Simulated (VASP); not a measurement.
Method: PBEsol GGA, VASP's PBE PAW potentials (set 64) (plane waves; VASP).

The input files of a VASP run:

**KPOINTS**
```
k-points along high-symmetry lines
15
Line-mode
Reciprocal
  0.000000   0.000000   0.000000 ! GAMMA
  0.500000   0.000000   0.500000 ! X

  0.500000   0.000000   0.500000 ! X
  0.625000   0.250000   0.625000 ! U

  0.375000   0.375000   0.750000 ! K
  0.000000   0.000000   0.000000 ! GAMMA

  0.000000   0.000000   0.000000 ! GAMMA
  0.500000   0.500000   0.500000 ! L

  0.500000   0.500000   0.500000 ! L
  0.500000   0.250000   0.750000 ! W

  0.500000   0.250000   0.750000 ! W
  0.500000   0.000000   0.500000 ! X
```

### INCAR
```
! general
SYSTEM = Na2S
PREC   = Accurate
ENCUT  = 520   ! plane-wave cut-off (eV)
LREAL  = F   ! projection in real space or not
LASPH  = T   ! aspherical one-centre terms
ICHARG = 11

! electronic loop
EDIFF  = 1E-7   ! SCF stop (eV)
NELM   = 100   ! most electronic steps
ALGO   = Normal

! smearing
ISMEAR = 0
SIGMA  = 0.05

! functional
GGA    = PS   ! PBEsol

! output
LWAVE  = F
LCHARG = F
LORBIT = 11   ! lm-projected
```

### POSCAR
```
Na2S
1
   -0.0000000000     3.2564417201     3.2564417201
    3.2564417201     0.0000000000     3.2564417201
    3.2564417201     3.2564417201    -0.0000000000
Na S
2 1
Direct
  0.2500000000   0.2500000000   0.2500000000
  0.7500000000   0.7500000000   0.7500000000
  1.0000000000   0.0000000000   1.0000000000
```

POTCAR, in this order: Na_pv S (PBE.64 set). Program: vasp_std. Read from the step before: CHGCAR.

Output of the run:

File OSZICAR:
```
       N       E                     dE             d eps       ncg     rms          rms(c)
DAV:   1     0.141490888979E+03    0.14149E+03   -0.10631E+04  2520   0.148E+03
DAV:   2     0.693639997457E+00   -0.14080E+03   -0.13831E+03  2700   0.369E+02
DAV:   3    -0.984917404258E+01   -0.10543E+02   -0.10231E+02  3220   0.984E+01
DAV:   4    -0.100491146363E+02   -0.19994E+00   -0.19975E+00  2940   0.143E+01
DAV:   5    -0.100533024202E+02   -0.41878E-02   -0.41875E-02  3212   0.208E+00
DAV:   6    -0.100534601890E+02   -0.15777E-03   -0.15777E-03  2998   0.394E-01
DAV:   7    -0.100534702556E+02   -0.10067E-04   -0.10067E-04  3450   0.942E-02
DAV:   8    -0.100534707990E+02   -0.54336E-06   -0.54336E-06  3136   0.195E-02
DAV:   9    -0.100534708290E+02   -0.30041E-07   -0.30047E-07  2696   0.408E-03
   1 F= -.10053471E+02 E0= -.10053471E+02  d E =-.153784E-14
```

**OUTCAR**
```
 val. band max:        0.1669870525   @ k =   0.0000   0.0000   0.0000

 cond. band min:       2.5736473669   @ k =   0.0000   0.0000   0.0000



 k-point     1 :       0.0000    0.0000    0.0000
  band No.  band energies     occupation
      1     -21.8726      2.00000
      2     -21.8726      2.00000
      3     -21.8726      2.00000
      4     -21.8152      2.00000
      5     -21.8152      2.00000
      6     -21.8152      2.00000
      7      -9.9796      2.00000
      8       0.1670      2.00000
      9       0.1670      2.00000
     10       0.1670      2.00000
     11       2.5736      0.00000
     12       7.8727      0.00000
     13       7.8727      0.00000
     14       7.8727      0.00000

 k-point     2 :       0.0357    0.0000    0.0357
  band No.  band energies     occupation
      1     -21.8727      2.00000
      2     -21.8727      2.00000
      3     -21.8717      2.00000
      4     -21.8163      2.00000
      5     -21.8151      2.00000
      6     -21.8151      2.00000
      7      -9.9754      2.00000
      8       0.1236      2.00000
      9       0.1603      2.00000
     10       0.1603      2.00000
     11       2.6373      0.00000
     12       7.8413      0.00000
     13       7.8903      0.00000
     14       7.8903      0.00000

 k-point     3 :       0.0714    0.0000    0.0714
  band No.  band energies     occupation
      1     -21.8732      2.00000
      2     -21.8732      2.00000
      3     -21.8690      2.00000
      4     -21.8195      2.00000
      5     -21.8148      2.00000
      6     -21.8148      2.00000
      7      -9.9632      2.00000
      8       0.0070      2.00000
      9       0.1407      2.00000
     10       0.1407      2.00000
     11       2.8132      0.00000
     12       7.7513      0.00000
     13       7.9426      0.00000
     14       7.9426      0.00000

 k-point     4 :       0.1071    0.0000    0.1071
  band No.  band energies     occupation
      1     -21.8739      2.00000
...
```

The density is held fixed in this step, so its total energy and stress have no physical meaning.

The compound is Na2S in the antifluorite structure. It was relaxed first.
